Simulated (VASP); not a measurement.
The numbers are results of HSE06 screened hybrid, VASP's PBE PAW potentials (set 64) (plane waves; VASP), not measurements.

A VASP calculation is set up with these files.

### KPOINTS
```
Automatic mesh
0
Gamma
1 1 1
0 0 0
```

### INCAR
```
SYSTEM = B32HN32
PREC = Normal
ENCUT = 400
EDIFF = 1E-5
NELM = 50
ALGO = Normal
LREAL = Auto
LASPH = .TRUE.
ISMEAR = 0
SIGMA = 0.05
GGA = PE
LWAVE = .FALSE.
LCHARG = .FALSE.
NELMIN = 4
ISYM = 0
NELECT = 256.0
HFSCREEN = 0.2
AEXX = 0.25
LHFCALC = .TRUE.
PRECFOCK = Fast
ISIF = 0
```

**POSCAR**
```
B32HN32
1
    7.2488848260     0.0000000000     0.0000000000
    0.0000000000     7.2488848260     0.0000000000
    0.0000000000     0.0000000000     7.2488848260
B N H
32 32 1
Direct
  0.5003458153   0.0007960091   0.9972601452
  0.7506495574   0.2503455628   0.9978740992
  0.7484986245   0.9992715015   0.2464146317
  0.9992549784   0.9989419254   0.9954168068
  0.2502809602   0.2499414763   0.9961908186
  0.5015290807   0.5011668983   0.9989513256
  0.7507386580   0.7504097795   0.9977970050
  0.2471808976   0.9940598783   0.2413307582
  0.4995909230   0.2517837166   0.2464473507
  0.7505975924   0.5002585845   0.2475438583
  0.4996953197   0.9984729674   0.4987376237
  0.7494028574   0.2500984077   0.4974573579
  0.7502707996   0.0006323264   0.7475722192
  0.0009901121   0.4999712143   0.9972944525
  0.2507022810   0.7506136936   0.9981461939
  0.9944297109   0.2464922914   0.2412377471
  0.2520925287   0.4992909645   0.2461413547
  0.5007174764   0.7502550973   0.2475038626
  0.9943495577   0.9939661185   0.4946791357
  0.2125528612   0.2104619432   0.4637324093
  0.5120385420   0.5115276470   0.4999524340
  0.7523758041   0.7519405814   0.4975670948
  0.2517196497   0.9983920692   0.7471582345
  0.5058655228   0.2505477410   0.7518841441
  0.7526876192   0.5015706279   0.7489932264
  0.9995456751   0.7480807797   0.2464296760
  0.9989659820   0.4991772464   0.4989200459
  0.2504416368   0.7491196742   0.4974296087
  0.9989945795   0.2514436522   0.7470365440
  0.2514368011   0.5068417899   0.7534142083
  0.5020040169   0.7525491049   0.7491332162
  0.0008533585   0.7499041788   0.7476617188
  0.6241978220   0.1257782573   0.1228856238
  0.8751758248   0.3746935186   0.1219739574
  0.8730293914   0.1236464736   0.3710432740
  0.1238973906   0.1234635908   0.1198127621
  0.3753108285   0.3749345395   0.1224444256
  0.6258397773   0.6253863959   0.1231753862
  0.8749565021   0.8746291424   0.1219612267
  0.3715278323   0.1220076609   0.3705272182
  0.6249445683   0.3759590813   0.3740177213
  0.8759484664   0.6240838006   0.3726092079
  0.6242551696   0.1258898461   0.6219345868
  0.8752397260   0.3749508893   0.6224786270
  0.8753397669   0.1254619237   0.8714918376
  0.1260111611   0.6238412061   0.1229007994
  0.3751156317   0.8749495633   0.1220332726
  0.1227254945   0.3706560999   0.3706120007
  0.3763312569   0.6246241786   0.3738656705
  0.6246438509   0.8754467699   0.3725422789
  0.1225312273   0.1218293652   0.6203376086
  0.3958713198   0.3967245624   0.6402503571
  0.6314547980   0.6310972995   0.6239520696
  0.8755889309   0.8752396705   0.6222419372
  0.3752315044   0.1261702049   0.8710434304
  0.6280311135   0.3757964191   0.8750499769
  0.8766438499   0.6253809550   0.8730864135
  0.1239606732   0.8726208192   0.3709903460
  0.1263479268   0.6240616427   0.6222333908
  0.3753710808   0.8747728892   0.6224822732
  0.1266011116   0.3750699921   0.8712840690
  0.3763150685   0.6284449829   0.8758699691
  0.6258662876   0.8764989935   0.8730965843
  0.1257134625   0.8749457783   0.8716131251
  0.3307954037   0.3478680385   0.5293582647
```

POTCAR, in this order: B N H (PBE.64 set). Program: vasp_gam. Read from the step before: WAVECAR.

The resulting files:

### OUTCAR
```
 ion  position               nearest neighbor table
   1  0.500  0.001  0.997-  63 1.57  33 1.57  47 1.57  55 1.58
   2  0.751  0.250  0.998-  56 1.55  34 1.56  45 1.57  33 1.57
   3  0.748  0.999  0.246-  35 1.56  50 1.56  33 1.57  39 1.57
   4  0.999  0.999  0.995-  36 1.56  64 1.57  45 1.57  39 1.57
   5  0.250  0.250  0.996-  61 1.56  55 1.56  37 1.57  36 1.58
   6  0.502  0.501  0.999-  38 1.56  62 1.57  56 1.57  37 1.57
   7  0.751  0.750  0.998-  39 1.56  38 1.57  57 1.57  63 1.57
   8  0.247  0.994  0.241-  47 1.53  36 1.57  58 1.57  40 1.60
   9  0.500  0.252  0.246-  37 1.55  33 1.57  41 1.58  40 1.60
  10  0.751  0.500  0.248-  42 1.57  38 1.57  34 1.57  41 1.58
  11  0.500  0.998  0.499-  60 1.56  50 1.57  43 1.57  40 1.59
  12  0.749  0.250  0.497-  41 1.56  43 1.56  44 1.57  35 1.58
  13  0.750  0.001  0.748-  45 1.56  63 1.57  54 1.57  43 1.58
  14  0.001  0.500  0.997-  57 1.57  46 1.57  34 1.57  61 1.58
  15  0.251  0.751  0.998-  62 1.55  47 1.56  64 1.57  46 1.57
  16  0.994  0.246  0.241-  34 1.54  36 1.57  35 1.57  48 1.60
  17  0.252  0.499  0.246-  37 1.55  46 1.56  49 1.58  48 1.60
  18  0.501  0.750  0.248-  50 1.57  38 1.57  47 1.57  49 1.58
  19  0.994  0.994  0.495-  54 1.53  35 1.57  58 1.57  51 1.60
  20  0.213  0.210  0.464-  65 1.40  51 1.46  40 1.48  48 1.49
  21  0.512  0.512  0.500-  53 1.52  52 1.56  41 1.57  49 1.57
  22  0.752  0.752  0.498-  53 1.54  54 1.55  50 1.57  42 1.58
  23  0.252  0.998  0.747-  60 1.56  64 1.56  55 1.57  51 1.59
  24  0.506  0.251  0.752-  56 1.55  52 1.55  43 1.56  55 1.57
  25  0.753  0.502  0.749-  57 1.56  44 1.57  53 1.57  56 1.58
  26  1.000  0.748  0.246-  58 1.56  42 1.56  46 1.57  39 1.57
  27  0.999  0.499  0.499-  44 1.55  42 1.57  59 1.57  48 1.59
  28  0.250  0.749  0.497-  59 1.57  49 1.57  60 1.57  58 1.58
  29  0.999  0.251  0.747-  44 1.56  45 1.57  61 1.57  51 1.59
  30  0.251  0.507  0.753-  62 1.54  52 1.55  59 1.56  61 1.57
  31  0.502  0.753  0.749-  63 1.56  60 1.57  53 1.57  62 1.58
  32  0.001  0.750  0.748-  64 1.56  57 1.57  54 1.57  59 1.58
  33  0.624  0.126  0.123-   9 1.57   3 1.57   1 1.57   2 1.57
  34  0.875  0.375  0.122-  16 1.54   2 1.56  10 1.57  14 1.57
  35  0.873  0.124  0.371-   3 1.56  16 1.57  19 1.57  12 1.58
  36  0.124  0.123  0.120-   4 1.56  16 1.57   8 1.57   5 1.58
  37  0.375  0.375  0.122-  17 1.55   9 1.55   6 1.57   5 1.57
  38  0.626  0.625  0.123-   6 1.56  10 1.57  18 1.57   7 1.57
  39  0.875  0.875  0.122-   7 1.56   4 1.57   3 1.57  26 1.57
...
```

File OSZICAR:
```
       N       E                     dE             d eps       ncg     rms          rms(c)
DAV:   1    -0.659786498308E+03   -0.65979E+03   -0.76894E+00   322   0.838E+00    0.269E+00
DAV:   2    -0.659821748282E+03   -0.35250E-01   -0.13123E-01   356   0.905E-01    0.173E+00
DAV:   3    -0.659802615295E+03    0.19133E-01   -0.10532E-02   372   0.290E-01    0.976E-01
DAV:   4    -0.659797461620E+03    0.51537E-02   -0.67281E-03   372   0.201E-01    0.548E-01
DAV:   5    -0.659796213134E+03    0.12485E-02   -0.12968E-03   379   0.924E-02    0.307E-01
DAV:   6    -0.659795803546E+03    0.40959E-03   -0.26883E-04   363   0.476E-02    0.168E-01
DAV:   7    -0.659795682960E+03    0.12059E-03   -0.90292E-05   363   0.286E-02    0.892E-02
DAV:   8    -0.659795648938E+03    0.34022E-04   -0.19381E-05   236   0.144E-02    0.496E-02
DAV:   9    -0.659795638886E+03    0.10052E-04   -0.68038E-06   219   0.904E-03    0.269E-02
DAV:  10    -0.659795636195E+03    0.26909E-05   -0.17074E-06   195   0.438E-03
   1 F= -.65979564E+03 E0= -.65979564E+03  d E =-.606803E-21
```

File OUTCAR:
```
------------------------ aborting loop because EDIFF is reached ----------------------------------------
  volume of cell :      380.90
      direct lattice vectors                 reciprocal lattice vectors
     7.248884826  0.000000000  0.000000000     0.137952254  0.000000000  0.000000000
     0.000000000  7.248884826  0.000000000     0.000000000  0.137952254  0.000000000
     0.000000000  0.000000000  7.248884826     0.000000000  0.000000000  0.137952254
  FREE ENERGIE OF THE ION-ELECTRON SYSTEM (eV)
  ---------------------------------------------------
  free  energy   TOTEN  =      -659.7956361947 eV

  energy  without entropy=     -659.7956361947  energy(sigma->0) =     -659.79563619

  exchange ACFDT corr.  =         0.00000000  see jH, gK, PRB 81, 115126
```
(Selected blocks of OUTCAR.)

The run is a single point with the atoms held fixed: its electronic loop converged, and no relaxation was done at this level.  The cell is charged, with a uniform compensating background. The supercell is sampled at Γ alone, which is coarse: total energies, pressure and levels can be off, energies of defects by several tenths of an eV.

The cell is a supercell with a defect, built from BN (zinc blende): H_i, charge +1. The cell's shape comes from a PBE relaxation. The run is not spin-polarised, so no state with unpaired spins was tried.
